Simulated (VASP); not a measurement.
Input:

```xyz
12
Lattice="3.1697 0.0000 0.0000 0.0000 4.4826 0.0000 0.0000 0.0000 24.5513" Properties=species:S:1:pos:R:3 pbc="T T T"
Nb     0.0000     0.0000     8.3136
Nb     1.5848     2.2413     9.8984
Nb     0.0000     0.0000    11.4832
Nb     1.5848     2.2413    13.0681
Nb     0.0000     0.0000    14.6529
Nb     1.5848     2.2413    16.2378
C      1.5848     0.0000     9.8984
C      0.0000     2.2413     8.3136
C      1.5848     0.0000    13.0681
C      0.0000     2.2413    11.4832
C      1.5848     0.0000    16.2378
C      0.0000     2.2413    14.6529
```

These are PBE GGA, VASP's PBE PAW potentials (set 64) (plane waves; VASP) values and carry that method's errors. Numerical set-up: PREC = Normal, EDIFF = 1E-5, 450 eV cut-off, 9×6×1 Γ-centred mesh, first-order Methfessel-Paxton smearing of 0.10 eV, potentials Nb_sv C.

The ions are relaxed. What does this cell relax into?

```xyz
12
Lattice="3.1697 0.0000 0.0000 0.0000 4.4826 0.0000 0.0000 0.0000 24.5513" Properties=species:S:1:pos:R:3 pbc="T T T"
Nb     0.0000     0.0000     8.4923
Nb     1.5848     2.2413     9.8043
Nb     0.0000     0.0000    11.4561
Nb     1.5848     2.2413    13.0953
Nb     0.0000     0.0000    14.7471
Nb     1.5848     2.2413    16.0591
C      1.5848     0.0000     9.8673
C      0.0000     2.2413     8.3002
C      1.5848     0.0000    13.0588
C      0.0000     2.2413    11.4925
C      1.5848     0.0000    16.2511
C      0.0000     2.2413    14.6840
```

How much energy does the relaxation gain?

The energy (σ→0) changes by -71.5 meV/atom, in 11 ionic steps.

The cell is a thin slab with vacuum, built from NbC (rock salt): (110) face.
